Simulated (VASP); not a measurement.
Output of a VASP run:

### OSZICAR
```
...
DAV:   7    -0.618063747342E+02    0.19750E-03   -0.11806E-03  3800   0.316E-01    0.335E-02
DAV:   8    -0.618063727258E+02    0.20084E-05   -0.14030E-04  3814   0.943E-02    0.135E-02
DAV:   9    -0.618063748654E+02   -0.21396E-05   -0.15563E-05  2308   0.286E-02
   2 F= -.61806375E+02 E0= -.61807150E+02  d E =-.443808E-01
       N       E                     dE             d eps       ncg     rms          rms(c)
DAV:   1    -0.618046415153E+02    0.17312E-02   -0.14547E-01  3406   0.480E+00    0.143E-01
DAV:   2    -0.618068642145E+02   -0.22227E-02   -0.23831E-02  3048   0.947E-01    0.100E-01
DAV:   3    -0.618068636751E+02    0.53939E-06   -0.11833E-03  3840   0.255E-01    0.644E-02
DAV:   4    -0.618069926037E+02   -0.12893E-03   -0.18929E-03  4008   0.354E-01    0.638E-02
DAV:   5    -0.618068191114E+02    0.17349E-03   -0.88034E-04  3956   0.227E-01    0.124E-02
DAV:   6    -0.618068169409E+02    0.21704E-05   -0.69223E-05  3280   0.653E-02
   3 F= -.61806817E+02 E0= -.61807480E+02  d E =-.448229E-01
       N       E                     dE             d eps       ncg     rms          rms(c)
DAV:   1    -0.618007664774E+02    0.60526E-02   -0.70403E-01  3448   0.108E+01    0.246E-01
DAV:   2    -0.618112316001E+02   -0.10465E-01   -0.11556E-01  3038   0.216E+00    0.181E-01
DAV:   3    -0.618114325666E+02   -0.20097E-03   -0.99648E-03  3942   0.887E-01    0.141E-01
DAV:   4    -0.618109356792E+02    0.49689E-03   -0.33996E-03  4048   0.459E-01    0.884E-02
DAV:   5    -0.618109394019E+02   -0.37227E-05   -0.47066E-04  3544   0.194E-01    0.162E-02
DAV:   6    -0.618109343647E+02    0.50372E-05   -0.10272E-04  3578   0.775E-02    0.135E-02
DAV:   7    -0.618109321235E+02    0.22412E-05   -0.23097E-05  2592   0.486E-02
   4 F= -.61810932E+02 E0= -.61811563E+02  d E =-.411518E-02
       N       E                     dE             d eps       ncg     rms          rms(c)
DAV:   1    -0.617265572761E+02    0.84377E-01   -0.63320E+00  3450   0.325E+01    0.743E-01
DAV:   2    -0.618209470016E+02   -0.94390E-01   -0.10437E+00  3046   0.649E+00    0.547E-01
DAV:   3    -0.618225668492E+02   -0.16198E-02   -0.90596E-02  3958   0.284E+00    0.422E-01
DAV:   4    -0.618183010748E+02    0.42658E-02   -0.30388E-02  4096   0.136E+00    0.265E-01
DAV:   5    -0.618183129816E+02   -0.11907E-04   -0.39241E-03  3506   0.567E-01    0.471E-02
DAV:   6    -0.618182717660E+02    0.41216E-04   -0.74228E-04  3732   0.174E-01    0.272E-02
DAV:   7    -0.618182702847E+02    0.14814E-05   -0.11560E-04  3854   0.101E-01    0.138E-02
DAV:   8    -0.618182702156E+02    0.69118E-07   -0.28829E-05  2946   0.517E-02
   5 F= -.61818270E+02 E0= -.61818738E+02  d E =-.114533E-01
       N       E                     dE             d eps       ncg     rms          rms(c)
DAV:   1    -0.618011515239E+02    0.17119E-01   -0.12415E+00  3434   0.144E+01    0.329E-01
DAV:   2    -0.618194710458E+02   -0.18320E-01   -0.20305E-01  3034   0.286E+00    0.238E-01
DAV:   3    -0.618198267892E+02   -0.35574E-03   -0.16031E-02  3936   0.115E+00    0.183E-01
DAV:   4    -0.618190809417E+02    0.74585E-03   -0.57938E-03  4028   0.604E-01    0.119E-01
DAV:   5    -0.618190718992E+02    0.90424E-05   -0.82878E-04  3608   0.269E-01    0.219E-02
DAV:   6    -0.618190629492E+02    0.89500E-05   -0.15618E-04  3602   0.865E-02    0.140E-02
DAV:   7    -0.618190622190E+02    0.73016E-06   -0.23516E-05  2728   0.485E-02
   6 F= -.61819062E+02 E0= -.61819444E+02  d E =-.122453E-01
```

OUTCAR:
```
------------------------ aborting loop because EDIFF is reached ----------------------------------------
  FORCE on cell =-STRESS in cart. coord.  units (eV):
  Direction    XX          YY          ZZ          XY          YZ          ZX
  --------------------------------------------------------------------------------------
  Total       -3.4344698     -3.6858992     -0.0366794     -0.3555753      0.0000000      0.0000000
  in kB      -29.0209045    -31.1454564     -0.3099371     -3.0045732      0.0000000      0.0000000
  external PRESSURE =     -20.1587660 kB  Pullay stress =       0.0000000 kB
  volume of cell :      189.61
      direct lattice vectors                 reciprocal lattice vectors
     2.760178671  0.000000000  0.000000000     0.362295387  0.128090712  0.000000000
    -0.920059221  2.602321473  0.000000000     0.000000000  0.384272278  0.000000000
     0.000000000  0.000000000 26.397402785     0.000000000  0.000000000  0.037882515
 POSITION                                       TOTAL-FORCE (eV/Angst)
 -----------------------------------------------------------------------------------
      0.92006      1.30116      8.77478        -0.000000      0.000000     -0.014074
      1.84012      2.60232     10.94430        -0.000000     -0.000000      0.017465
      0.92006      1.30116     13.19870         0.000000      0.000000      0.000000
      0.00000      0.00000     15.45310        -0.000000      0.000000     -0.017465
      0.92006      1.30116     17.62263         0.000000     -0.000000      0.014074
 -----------------------------------------------------------------------------------
    total drift:                                0.000000      0.000000      0.000000
  FREE ENERGIE OF THE ION-ELECTRON SYSTEM (eV)
  ---------------------------------------------------
  free  energy   TOTEN  =       -61.8190622190 eV

  energy  without entropy=      -61.8202084617  energy(sigma->0) =      -61.81944430

 reached required accuracy - stopping structural energy minimisation
```
(Selected blocks of OUTCAR.)

File POSCAR:
```
W(110) slab
1
    2.7601786713    -0.0000000000    -0.0000000000
   -0.9200592209     2.6023214727     0.0000000000
    0.0000000000     0.0000000000    26.3974027847
W
5
Direct
  0.5000000000   0.5000000000   0.3292500000
  0.0000000000   0.0000000000   0.4146250000
  0.5000000000   0.5000000000   0.5000000000
  0.0000000000   0.0000000000   0.5853750000
  0.5000000000   0.5000000000   0.6707500000
```

### Question
Write an INCAR and KPOINTS that could have produced this output.

### Answer
Several could match; the one computed here: the input of the run itself, PBE GGA, plane waves, VASP's PBE PAW potentials (set 64).

**KPOINTS**
```
Automatic mesh
0
Gamma
11 11 1
0 0 0
```

INCAR:
```
! general
SYSTEM  = W(110) slab
PREC    = Normal
ENCUT   = 400
LREAL   = .FALSE.
LASPH   = .TRUE.

! electronic loop
EDIFF   = 1E-5
NELM    = 100
NELMIN  = 4
ALGO    = Normal
LMAXMIX = 6

! smearing
ISMEAR  = 1
SIGMA   = 0.1

! functional
GGA     = PE

! ions
IBRION  = 2
NSW     = 50
ISIF    = 2
EDIFFG  = -0.03

! output
LWAVE   = .TRUE.
LCHARG  = .FALSE.

! other
LDIPOL  = .TRUE.
IDIPOL  = 3
DIPOL   = 0.5 0.5 0.5
```

POTCAR, in this order: W_sv (PBE.64 set). Program: vasp_std.

The cell is a thin slab with vacuum, built from W (bcc): (110) face.
